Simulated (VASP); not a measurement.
All values below come from PBE GGA, VASP's PBE PAW potentials (set 64) (plane waves; VASP).

VASP input:

**INCAR**
```
SYSTEM = Pt3Ti
PREC = Accurate
ENCUT = 480
EDIFF = 1E-7
NELM = 100
ALGO = Normal
LREAL = .FALSE.
LASPH = .TRUE.
ISMEAR = 1
SIGMA = 0.1
GGA = PE
LMAXMIX = 6
LWAVE = .FALSE.
LCHARG = .FALSE.
ISIF = 2
```

**POSCAR**
```
Pt3Ti
1
    3.9452998469     0.0000000000     0.0000000000
    0.0000000000     3.9452998469     0.0000000000
    0.0000000000     0.0000000000     3.9452998469
Ti Pt
1 3
Direct
  0.0000000000   0.0000000000   0.0000000000
 -0.0063366540   0.5000000000   0.5000000000
  0.5000000000   0.0000000000   0.5000000000
  0.5000000000   0.5000000000   0.0000000000
```

### KPOINTS
```
Automatic mesh
0
Gamma
8 8 8
0 0 0
```

POTCAR, in this order: Ti_sv Pt (PBE.64 set). Program: vasp_std.

Output

File OSZICAR:
```
       N       E                     dE             d eps       ncg     rms          rms(c)
DAV:   1     0.365617290335E+03    0.36562E+03   -0.20366E+04  3750   0.170E+03
DAV:   2    -0.524950028554E+00   -0.36614E+03   -0.35895E+03  4081   0.434E+02
DAV:   3    -0.318522618914E+02   -0.31327E+02   -0.30156E+02  5537   0.108E+02
DAV:   4    -0.327429476947E+02   -0.89069E+00   -0.88728E+00  4413   0.196E+01
DAV:   5    -0.327722614379E+02   -0.29314E-01   -0.29291E-01  5582   0.347E+00    0.208E+01
DAV:   6    -0.310732262199E+02    0.16990E+01   -0.24509E+01  5336   0.336E+01    0.148E+01
DAV:   7    -0.304380079181E+02    0.63522E+00   -0.33068E+01  5344   0.340E+01    0.994E+00
DAV:   8    -0.297016855985E+02    0.73632E+00   -0.16491E+00  5163   0.985E+00    0.448E+00
DAV:   9    -0.295869104949E+02    0.11478E+00   -0.19151E+00  5607   0.746E+00    0.206E+00
DAV:  10    -0.295460190891E+02    0.40891E-01   -0.25515E-01  5311   0.351E+00    0.354E-01
DAV:  11    -0.295475304203E+02   -0.15113E-02   -0.37721E-03  4872   0.488E-01    0.431E-01
DAV:  12    -0.295459959794E+02    0.15344E-02   -0.49988E-03  5397   0.424E-01    0.141E-01
DAV:  13    -0.295458385801E+02    0.15740E-03   -0.14854E-03  5739   0.238E-01    0.423E-02
DAV:  14    -0.295458386482E+02   -0.68132E-07   -0.19368E-05  4360   0.337E-02    0.391E-02
DAV:  15    -0.295458509469E+02   -0.12299E-04   -0.28618E-05  5475   0.360E-02    0.539E-02
DAV:  16    -0.295458280243E+02    0.22923E-04   -0.11724E-04  5466   0.657E-02    0.230E-02
DAV:  17    -0.295458291336E+02   -0.11093E-05   -0.28706E-06  4268   0.117E-02    0.164E-02
DAV:  18    -0.295458296683E+02   -0.53468E-06   -0.85281E-07  4578   0.755E-03    0.913E-03
DAV:  19    -0.295458299558E+02   -0.28749E-06   -0.51896E-07  4044   0.529E-03    0.382E-03
DAV:  20    -0.295458300066E+02   -0.50794E-07   -0.40082E-08  2054   0.168E-03
   1 F= -.29545830E+02 E0= -.29545757E+02  d E =-.218362E-03
```

File OUTCAR:
```
------------------------ aborting loop because EDIFF is reached ----------------------------------------
  FORCE on cell =-STRESS in cart. coord.  units (eV):
  Direction    XX          YY          ZZ          XY          YZ          ZX
  --------------------------------------------------------------------------------------
  Total        0.0960089      0.0893106      0.0893106      0.0000000      0.0000000      0.0000000
  in kB        2.5048507      2.3300946      2.3300946      0.0000000      0.0000000      0.0000000
  external PRESSURE =       2.3883467 kB  Pullay stress =       0.0000000 kB
  volume of cell :       61.41
      direct lattice vectors                 reciprocal lattice vectors
     3.945299847  0.000000000  0.000000000     0.253466159  0.000000000  0.000000000
     0.000000000  3.945299847  0.000000000     0.000000000  0.253466159  0.000000000
     0.000000000  0.000000000  3.945299847     0.000000000  0.000000000  0.253466159
 POSITION                                       TOTAL-FORCE (eV/Angst)
 -----------------------------------------------------------------------------------
      0.00000      0.00000      0.00000        -0.019862     -0.000000      0.000000
      3.92030      1.97265      1.97265         0.313358      0.000000     -0.000000
      1.97265      0.00000      1.97265        -0.146748     -0.000000      0.000000
      1.97265      1.97265      0.00000        -0.146748     -0.000000      0.000000
 -----------------------------------------------------------------------------------
    total drift:                               -0.000029     -0.000000      0.000000
  FREE ENERGIE OF THE ION-ELECTRON SYSTEM (eV)
  ---------------------------------------------------
  free  energy   TOTEN  =       -29.5458300066 eV

  energy  without entropy=      -29.5456116450  energy(sigma->0) =      -29.54575722
```
(Selected blocks of OUTCAR.)

OUTCAR:
```
 val. band max:       11.2418371666   @ k =   0.0000   0.5000   0.0000

 cond. band min:      11.2601251855   @ k =   0.3750   0.0000   0.0000


 Fermi energy:        11.2507382431

 k-point     1 :       0.0000    0.0000    0.0000
  band No.  band energies     occupation
      1     -47.0325      2.00000
      2     -23.2398      2.00000
      3     -23.2392      2.00000
      4     -23.2392      2.00000
      5       1.3482      2.00000
      6       4.1700      2.00000
      7       4.5047      2.00000
      8       4.5048      2.00000
      9       4.8108      2.00000
     10       4.8117      2.00000
     11       4.8117      2.00000
     12       7.7634      2.00000
     13       7.7634      2.00000
     14       7.7655      2.00000
     15       9.5937      2.00000
     16       9.5944      2.00000
     17      10.6799      2.00000
     18      11.2265      1.39670
     19      11.2265      1.39670
     20      11.2271      1.38852
     21      12.5115     -0.00000
     22      12.5205     -0.00000
     23      12.8178     -0.00000
     24      12.8178     -0.00000
     25      12.8294     -0.00000

 k-point     2 :       0.1250    0.0000    0.0000
  band No.  band energies     occupation
      1     -47.0323      2.00000
      2     -23.2432      2.00000
      3     -23.2397      2.00000
      4     -23.2397      2.00000
      5       1.5480      2.00000
      6       4.2940      2.00000
      7       4.5732      2.00000
      8       4.6701      2.00000
      9       4.8833      2.00000
     10       4.9321      2.00000
     11       4.9321      2.00000
     12       7.6474      2.00000
     13       7.8215      2.00000
     14       7.8215      2.00000
     15       9.4270      2.00000
     16       9.6181      2.00000
     17      10.4564      2.00000
     18      10.4564      2.00000
     19      10.5034      2.00000
     20      11.2276      1.38099
     21      11.7203     -0.00000
     22      12.3672     -0.00000
     23      12.3672     -0.00000
...
```

Unless said otherwise, spin-orbit coupling is left out, though it shifts the bands of the heavy elements here.

The compound is Pt3Ti in the L1_2 structure. This cell was strained or had an atom moved on purpose.
